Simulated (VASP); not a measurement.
Elastic constants (GPa) of a crystal from VASP with PBEsol GGA, VASP's PBE PAW potentials (set 64):

|  | xx | yy | zz | yz | xz | xy |
|---|---|---|---|---|---|---|
| xx | 194.9 | 13.4 | 13.4 | 0.0 | 0.0 | 0.0 |
| yy | 13.4 | 194.9 | 13.4 | 0.0 | 0.0 | 0.0 |
| zz | 13.4 | 13.4 | 194.9 | 0.0 | 0.0 | 0.0 |
| yz | 0.0 | 0.0 | 0.0 | 4.8 | 0.0 | 0.0 |
| xz | 0.0 | 0.0 | 0.0 | 0.0 | 4.8 | 0.0 |
| xy | 0.0 | 0.0 | 0.0 | 0.0 | 0.0 | 4.8 |

The 4f electrons are frozen in the core of the lanthanide potential, so 4f levels, which can set the real gap, and their magnetism are missing. Finite-difference elastic constants of metals are sensitive to mesh and smearing; shear constants can be off by tens of GPa.

**Question.** Work out the Voigt, Reuss and Hill moduli, Young's modulus and Poisson's ratio.

**Answer.** All eigenvalues are positive (smallest 4.8 GPa), so the crystal is stable. K_V = (C11+C22+C33+2(C12+C13+C23))/9 = (584.7 + 2×40.2)/9 = 73.9 GPa; G_V = (584.7 − 40.2 + 3×14.4)/15 = 39.2 GPa. From the compliances, K_R = 73.9 GPa and G_R = 7.7 GPa. Hill: K = 73.9 GPa, G = 23.5 GPa, E = 9KG/(3K+G) = 63.6 GPa, ν = (3K−2G)/(2(3K+G)) = 0.356. K/G = 3.15, above Pugh's 1.75; universal anisotropy A^U = 20.35.

**Question.** With a density of 9.15 g/cm³, what are the mean sound speeds?

**Answer.** v_l = √((K+4G/3)/ρ) = 3.39 km/s and v_t = √(G/ρ) = 1.60 km/s. The crystal is TmTe (space group Fm-3m), cubic.

The structure comes from a computed database's TmTe entry (Fm-3m); how it stands against other phases isn't given here. It was relaxed first. The electron count is odd and the run is not spin-polarised, which forces a metal.
